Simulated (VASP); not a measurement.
# CSO (Cm) in VASP: settings compared

Aim: see how the results for CSO move with the level of theory and the settings. Levels: r2SCAN, PBEsol. Tasks: relaxation of cell and atoms.

Program: VASP 6.6.1. These are calculated values, not measurements. Logs are shortened: lines on timing, memory, paths and dates and some standing lists are left out, and cuts for length are marked.

## 1. The structure

Symmetry: Cm, No. 8, monoclinic system. The conventional cell has a = 4.647 Å, b = 5.249 Å, c = 3.520 Å, α = 90.00°, β = 100.10°, γ = 90.00°. C (site symmetry m) has 1 O at 1.27 Å as nearest neighbours. O (site symmetry m) has 1 C at 1.27 Å as nearest neighbours. S (site symmetry m) has 1 C at 1.54 Å as nearest neighbours.

The cell comes from a database or a generator and needn't be the stable form of this composition.

## 2. Relaxation of cell and atoms, r2SCAN, target pressure 11 GPa, at which the enthalpy is minimised

The input, INCAR:

```
SYSTEM = CSO
  PREC = Accurate
  ENCUT = 600
  EDIFF = 1E-6
  ISMEAR = 0
  SIGMA = 0.03
  LREAL = .False.
  LASPH = .True.
  NELM = 80
  ALGO = Normal
  ISIF = 3
  LWAVE = .False.
  LCHARG = .False.
  METAGGA = R2SCAN
  LMIXTAU = .True.
  IBRION = 2
  NSW = 90
  EDIFFG = -0.01
  PSTRESS = 110.0
  KPAR = 2
```

The input, KPOINTS:

```
regular mesh
0
Gamma
  8 8 8
  0 0 0
```

The input, POSCAR:

```
CSO
1.0
    2.3235000000     -2.6245000000      0.0000000000
    2.3235000000      2.6245000000      0.0000000000
   -0.6172908800      0.0000000000      3.4654511900
C O S
1 1 1
Direct
    0.7020000000      0.7020000000      0.2880000000
    0.9230000000      0.9230000000      0.1200000000
    0.4670000000      0.4670000000      0.5480000000
```

Potentials or basis: VASP PAW PBE potentials, release 64 (C, O, S).

Run with:

```console
$ cat potpaw_PBE.64/C/POTCAR potpaw_PBE.64/O/POTCAR potpaw_PBE.64/S/POTCAR > POTCAR
$ mpirun -np 2 vasp_std > vasp.out
```

OUTCAR:

```text
SYSTEM = CSO
   PREC = Accurate
   ENCUT = 600
   EDIFF = 1E-6
   ISMEAR = 0
   LREAL = .False.
   LASPH = .True.
   NELM = 80
   ISIF = 3
   METAGGA = R2SCAN
   IBRION = 2
   NSW = 90
   EDIFFG = -0.01
   PSTRESS = 110.0

 ion  position               nearest neighbor table
   1  0.702  0.702  0.288-   2 1.27   3 1.54
   2  0.923  0.923  0.120-   1 1.27
   3  0.467  0.467  0.548-   1 1.54

  LATTYP: Found a base centered monoclinic cell.
 ALAT       =     4.6470000000
 B/A-ratio  =     1.1295459436
 C/A-ratio  =     0.7574779422
 COS(beta)  =    -0.1753667274

  Lattice vectors:

 A1 = (   2.3235000000,  -2.6245000000,   0.0000000000)
 A2 = (   2.3235000000,   2.6245000000,   0.0000000000)
 A3 = (  -0.6172908800,   0.0000000000,   3.4654511900)

Analysis of symmetry for initial positions (statically):
=====================================================================
 Subroutine PRICEL returns:
 Original cell was already a primitive cell.

 Routine SETGRP: Setting up the symmetry group for a
 base centered monoclinic supercell.

 Subroutine GETGRP returns: Found  2 space group operations
 (whereof  2 operations were pure point group operations)
 out of a pool of  4 trial point group operations.

The static configuration has the point symmetry C_1h.

Analysis of symmetry for dynamics (positions and initial velocities):
=====================================================================
 Subroutine PRICEL returns:
 Original cell was already a primitive cell.

 Routine SETGRP: Setting up the symmetry group for a
 base centered monoclinic supercell.

 Subroutine GETGRP returns: Found  2 space group operations
 (whereof  2 operations were pure point group operations)
 out of a pool of  4 trial point group operations.

The dynamic configuration has the point symmetry C_1h.

 Subroutine INISYM returns: Found  2 space group operations
 (whereof  2 operations are pure point group operations),
 and found     1 'primitive' translations

----------------------------------------------------------------------------------------

                                     Primitive cell

  volume of cell :      42.2648

  direct lattice vectors                    reciprocal lattice vectors
     2.323500000 -2.624500000  0.000000000     0.215192597 -0.190512479  0.038331640
     2.323500000  2.624500000  0.000000000     0.215192597  0.190512479  0.038331640
    -0.617290880  0.000000000  3.465451190     0.000000000  0.000000000  0.288562714

  length of vectors
     3.505232161  3.505232161  3.519999997     0.289952019  0.289952019  0.288562714
[... 84 lines left out ...]
   LREAL  =      F    real-space projection
   EDIFFG = -.1E-01   stopping-criterion for IOM
   NSW    =     90    number of steps for IOM
   IBRION =      2    ionic relax: 0-MD 1-quasi-New 2-CG
   NFREE  =      1    steps in history (QN), initial steepest desc. (CG)
   ISIF   =      3    stress and relaxation
   ISYM   =      2    0-nonsym 1-usesym 2-fastsym
   POTIM  = 0.5000    time-step for ionic-motion
   TEBEG  =    0.0;   TEEND  =   0.0 temperature during run
   PSTRESS=  110.0 pullay stress
   NELECT =      16.0000    total number of electrons
   NUPDOWN=      -1.0000    fix difference up-down
   EMIN   =  10.00;   EMAX   =-10.00  energy-range for DOS
   EFERMI =   0.00;   METHOD = LEGACY
   ISMEAR =     0;   SIGMA  =   0.03  broadening in eV -4-tet -1-fermi 0-gaus
   EFERMI_NEDOS =   21; number of points for ismear=-14 and -15
   IALGO  =     38    algorithm
   IMIX   =      4    mixing-type and parameters
     AMIX     =   0.40;   BMIX     =  1.00
     AMIX_MAG =   1.60;   BMIX_MAG =  1.00
  volume/ion in A,a.u.               =      14.09        95.07
  Fermi-wavevector in a.u.,A,eV,Ry     =   1.184282  2.237969 19.082497  1.402524
  Thomas-Fermi vector in A             =   2.320499
   LORBIT       =      0    0 simple, 1 ext, 2 COOP (PROOUT), +10 PAW based schemes
   METAGGA = R2SCAN    functional components
   LHFCALC =     F    Hartree Fock is set to
   AEXX    =    0.0000 exact exchange contribution
   IVDW    =     0    specifies the selected vdW correction
   LEPSILON=     F    determine dielectric tensor
   LRPA    =     F    only Hartree local field effects (RPA)
 conjugate gradient relaxation of ions
 non-spin polarized calculation
 Gauss-broadening in eV      SIGMA  =   0.03
  energy-cutoff  :      600.00
  volume of cell :       42.26
 maximum number of plane-waves:      1433
   NGX = 13   NGY = 13   NGZ = 15

--------------------------------------- Ionic step        1  -------------------------------------------

 number of electron      16.0000003 magnetization

 Free energy of the ion-electron system (eV)
  ---------------------------------------------------
  ext. energy  EPLUGINS =         0.00000000
  ---------------------------------------------------
  free energy    TOTEN  =       -24.09573410 eV

  energy without entropy =      -24.09573410  energy(sigma->0) =      -24.09573410

------------------------ aborting loop because EDIFF is reached ----------------------------------------

  FORCE on cell =-STRESS in cart. coord.  units (eV):
  Direction    XX          YY          ZZ          XY          YZ          ZX
  --------------------------------------------------------------------------------------
  -------------------------------------------------------------------------------------
  Total       -4.7029213      3.0612589      2.1372832      0.0000000      0.0000000      6.7566058
  in kB     -178.2786179    116.0463818     81.0202584      0.0000000      0.0000000    256.1298100
  external PRESSURE =    -103.7373259 kB  Pullay stress =     110.0000000 kB
[... 827 lines left out ...]
      1     -20.8149      2.00000
      2     -12.8254      2.00000
      3      -6.0879      2.00000
      4      -2.7529      2.00000
      5      -2.1134      2.00000
      6      -1.2176      2.00000
      7       1.1563      2.00000
      8       2.0146      2.00000
      9       6.5030      0.00000
     10       7.1040      0.00000
     11      11.5290      0.00000
     12      13.2215      0.00000

 [... further k-points ...]

[... ionic steps 4 to 67 ...]

--------------------------------------- Ionic step       68  -------------------------------------------

 number of electron      16.0000004 magnetization

------------------------ aborting loop because EDIFF is reached ----------------------------------------
[... 73 lines left out ...]
--------------------------------------- Ionic step       70  -------------------------------------------

 number of electron      16.0000004 magnetization

 Free energy of the ion-electron system (eV)
  ---------------------------------------------------
  ext. energy  EPLUGINS =         0.00000000
  ---------------------------------------------------
  free energy    TOTEN  =       -24.98114327 eV

  energy without entropy =      -24.98114327  energy(sigma->0) =      -24.98114327

 E-fermi :   1.7487     XC(G=0): -10.1403

 val. band max:        1.6082396012   @ k =   0.5000   0.0000   0.0000
 cond. band min:       5.5958330933   @ k =   0.0000   0.0000   0.0000
 fundamental gap:      3.9875934921
 Fermi energy:         1.7487184965
[... 394 lines left out ...]
  energy  without entropy=      -24.9811432673  energy(sigma->0) =      -24.98114327

  enthalpy is  TOTEN    =       -22.1382060567 eV   P V=        2.8429372106

 reached required accuracy - stopping structural energy minimisation
```

CONTCAR:

```text
CSO
   1.00000000000000
     2.3023419535877960   -2.5878144379538974    0.3679293436396473
     2.3023419535877960    2.5878144379538974    0.3679293436396473
    -0.0443697207214594    0.0000000000000000    3.4678886372322526
  C               O               S
     1     1     1
Direct
     0.7200064120199772    0.7200064120199772    0.2960130520387865
     0.9369617226180645    0.9369617226180645    0.0801275268590957
     0.4350318653619570    0.4350318653619570    0.5798594211021137

  0.00000000E+00  0.00000000E+00  0.00000000E+00
  0.00000000E+00  0.00000000E+00  0.00000000E+00
  0.00000000E+00  0.00000000E+00  0.00000000E+00
```

Run time: 50 min. Hardware: 2 MPI ranks of Intel Xeon 6975P-C (Granite Rapids), shared host; peak memory 0.24 GiB.

Results:

```yaml
Free_energy: -24.9811 eV
Relaxed_volume: 13.80 Å³/atom
Relaxed_cell: a = 3.483 Å, b = 3.483 Å, c = 3.468 Å, α = 84.42°, β = 84.42°, γ = 95.96°
Space_group_after_relaxing_to_0.05_Å: R3m (No. 160)
Energy_change_on_relaxing_the_enthalpy_is_what_falls: -295.1 meV/atom
Ionic_steps: 70
Pressure_after_relaxing: 11.0 GPa
Largest_force_after_relaxing: 0.004 eV/Å
Band_gap_on_the_k_mesh: 3.99 eV, indirect (least direct gap 4.09 eV)
```

Forces in eV/Å, atoms in the order of the input:
```
C    0.003  0.000  0.003
O   -0.004  0.000 -0.002
S    0.001  0.000 -0.001
```

The path:
```csv
step,energy change (eV),largest force (eV/Å),pressure (GPa),volume (Å³)
1,0.0000,6.4751,0.63,42.26
3,0.9327,9.7495,-2.84,42.19
5,2.0780,31.4208,72.59,39.27
7,-0.2457,4.9767,27.34,40.36
9,-0.2885,4.5192,22.52,40.54
11,-0.3712,3.3260,22.46,40.65
13,-0.4085,3.1835,22.71,40.79
15,-0.5645,0.7122,10.90,41.71
17,-0.7648,0.3891,10.08,42.86
19,-0.9644,0.7004,7.79,44.80
21,-0.9569,1.1274,10.03,44.54
23,-0.8867,0.7034,12.03,41.85
25,-0.8299,1.3412,14.98,41.05
27,-0.8401,0.5327,11.30,40.93
29,-0.8426,0.2576,11.53,40.94
31,-0.8592,0.2698,11.84,41.10
33,-0.8831,0.2891,11.94,41.42
35,-0.8922,0.1252,11.11,41.54
37,-0.8927,0.0919,10.85,41.54
39,-0.8920,0.1208,10.62,41.53
41,-0.8875,0.0877,10.84,41.45
43,-0.8800,0.0627,11.16,41.34
45,-0.8803,0.0586,11.11,41.34
47,-0.8820,0.0696,10.88,41.37
49,-0.8832,0.0334,10.96,41.38
51,-0.8851,0.0644,11.13,41.41
53,-0.8870,0.0334,11.02,41.43
55,-0.8874,0.0269,10.98,41.44
57,-0.8878,0.0222,10.97,41.44
59,-0.8872,0.0443,10.98,41.44
61,-0.8866,0.0968,11.02,41.43
63,-0.8865,0.0883,11.01,41.42
65,-0.8859,0.0524,10.96,41.42
67,-0.8855,0.0309,10.94,41.41
69,-0.8856,0.0228,10.96,41.41
70,-0.8854,0.0044,10.99,41.41
```

Final structure:
```
C O S
1.0
     2.30234   -2.58781    0.36793
     2.30234    2.58781    0.36793
    -0.04437    0.00000    3.46789
C O S
1 1 1
Direct
  0.72001 0.72001 0.29601
  0.93696 0.93696 0.08013
  0.43503 0.43503 0.57986
```

Levels at points of the mesh, in eV from the valence-band top:
```
           k point  band 4  band 5  band 6  band 7  band 8  band 9  band 10  band 11  band 12
(0.00, 0.00, 0.00)   -4.58   -4.57   -4.08   -0.64   -0.63    3.99     4.01     7.41    10.32
(0.50, 0.00, 0.00)   -6.35   -4.68   -4.59   -1.64    0.00    4.09     6.08     9.66    11.03
(0.50, 0.50, 0.00)   -6.71   -4.84   -4.61   -0.51   -0.42    4.23     5.69     7.36     9.90
(0.00, 0.00, 0.50)   -6.37   -4.68   -4.58   -1.67   -0.01    4.09     6.12     9.63    11.06
(0.50, 0.00, 0.50)   -6.71   -4.87   -4.62   -0.53   -0.41    4.23     5.67     7.35     9.82
(0.50, 0.50, 0.50)   -5.93   -5.93   -5.74   -2.03   -2.01    6.57     6.59     7.47    11.96
```

Caveat: the cell is relaxed towards a set pressure, so the enthalpy falls and the energy may rise; the PAW data sets were made with another functional, which shifts forces and pressure a little. A k mesh can miss the band edges.

## 3. Relaxation of cell and atoms, r2SCAN, target pressure 11 GPa, at which the enthalpy is minimised

This run uses another cell than the first one, of 13.80 Å³/atom, 0.980 times its volume.

Changes to INCAR since step 2:

```diff
@@ -3,3 +3,3 @@
   ENCUT = 600
-  EDIFF = 1E-6
+  EDIFF = 1E-7
   ISMEAR = 0
@@ -17,3 +17,3 @@
   NSW = 90
-  EDIFFG = -0.01
+  EDIFFG = -0.005
   PSTRESS = 110.0
```

KPOINTS is that of step 2.

The input, POSCAR:

```
CSO                                     
1.0
    2.3023419536     -2.5878144380      0.3679293436
    2.3023419536      2.5878144380      0.3679293436
   -0.0443697207      0.0000000000      3.4678886372
  C               O               S             
     1     1     1
Direct
     0.7200064120199772    0.7200064120199772    0.2960130520387865
     0.9369617226180645    0.9369617226180645    0.0801275268590957
     0.4350318653619570    0.4350318653619570    0.5798594211021137
```

Potentials or basis: VASP PAW PBE potentials, release 64 (C, O, S).

Run with:

```console
$ cat potpaw_PBE.64/C/POTCAR potpaw_PBE.64/O/POTCAR potpaw_PBE.64/S/POTCAR > POTCAR
$ mpirun -np 2 vasp_std > vasp.out
```

Wall time 18 min (2 MPI ranks of Intel Xeon 6975P-C (Granite Rapids), shared host); peak memory 0.23 GiB.

It converged, with:

* Free energy: -24.9830 eV
* Relaxed volume: 13.82 Å³/atom
* Relaxed cell: a = 3.482 Å, b = 3.482 Å, c = 3.476 Å, α = 84.25°, β = 84.25°, γ = 95.80°
* Space group after relaxing (to 0.05 Å): R3m (No. 160)
* Energy change on relaxing (the enthalpy is what falls): -1.1 meV/atom
* Ionic steps: 28
* Pressure after relaxing: 11.0 GPa
* Largest force after relaxing: 0.004 eV/Å
* Band gap on the k mesh: 3.99 eV, indirect (least direct gap 4.10 eV)

Forces on the atoms (eV/Å):
```
C    0.001  0.000 -0.003
O   -0.001  0.000 -0.001
S    0.000  0.000  0.004
```

The path:
| step | energy change (eV) | largest force (eV/Å) | pressure (GPa) | volume (Å³) |
| --- | --- | --- | --- | --- |
| 1 | 0.0000 | 0.0214 | 11.01 | 41.41 |
| 2 | -0.0003 | 0.2177 | 11.36 | 41.42 |
| 3 | -0.0001 | 0.0356 | 11.09 | 41.41 |
| 4 | -0.0012 | 0.0293 | 11.06 | 41.42 |
| 5 | -0.0044 | 0.0128 | 11.00 | 41.47 |
| 6 | -0.0050 | 0.0141 | 10.98 | 41.48 |
| 7 | -0.0049 | 0.0192 | 10.90 | 41.48 |
| 8 | -0.0049 | 0.0118 | 10.94 | 41.48 |
| 9 | -0.0045 | 0.0123 | 10.95 | 41.47 |
| 10 | -0.0031 | 0.0454 | 11.02 | 41.45 |
| 11 | -0.0030 | 0.0447 | 11.02 | 41.45 |
| 12 | -0.0026 | 0.0420 | 11.03 | 41.44 |
| 13 | -0.0019 | 0.0367 | 11.04 | 41.43 |
| 14 | -0.0004 | 0.0269 | 11.07 | 41.41 |
| 15 | -0.0008 | 0.0293 | 11.06 | 41.42 |
| 16 | -0.0009 | 0.0174 | 11.05 | 41.42 |
| 17 | -0.0012 | 0.0103 | 11.02 | 41.42 |
| 18 | -0.0012 | 0.0094 | 11.01 | 41.42 |
| 19 | -0.0011 | 0.0089 | 11.03 | 41.42 |
| 20 | -0.0012 | 0.0089 | 11.02 | 41.42 |
| 21 | -0.0013 | 0.0086 | 11.02 | 41.42 |
| 22 | -0.0014 | 0.0072 | 11.03 | 41.43 |
| 23 | -0.0018 | 0.0054 | 11.03 | 41.43 |
| 24 | -0.0024 | 0.0160 | 11.05 | 41.44 |
| 25 | -0.0021 | 0.0108 | 11.04 | 41.44 |
| 26 | -0.0022 | 0.0099 | 11.04 | 41.44 |
| 27 | -0.0025 | 0.0074 | 11.02 | 41.44 |
| 28 | -0.0032 | 0.0042 | 10.99 | 41.45 |

Final structure:
```yaml
crystal:
  lattice:
    - [2.30416, -2.58341, 0.37363]
    - [2.30416, 2.58341, 0.37363]
    - [-0.03710, 0.00000, 3.47584]
  atoms:
    - { symbol: C, position: [0.72006, 0.72006, 0.29602] }
    - { symbol: O, position: [0.93694, 0.93694, 0.07950] }
    - { symbol: S, position: [0.43499, 0.43499, 0.58048] }
```

Levels at points of the mesh, in eV from the valence-band top:
```
           k point  band 6  band 7  band 8  band 9  band 10  band 11
(0.00, 0.00, 0.00)   -4.07   -0.63   -0.63    3.99     4.01     7.41
(0.50, 0.00, 0.00)   -4.59   -1.64    0.00    4.10     6.09     9.66
(0.50, 0.50, 0.00)   -4.61   -0.51   -0.41    4.23     5.68     7.36
(0.00, 0.00, 0.50)   -4.59   -1.65   -0.01    4.10     6.09     9.65
(0.50, 0.00, 0.50)   -4.61   -0.52   -0.42    4.23     5.67     7.36
(0.50, 0.50, 0.50)   -5.74   -2.03   -2.01    6.58     6.58     7.49
```

Caveat: the cell is relaxed towards a set pressure, so the enthalpy falls and the energy may rise; the standard files for N, O and F lose accuracy on very short bonds; the PAW data sets were made with another functional, which shifts forces and pressure a little.

(Part 1 of 2 ends here.)
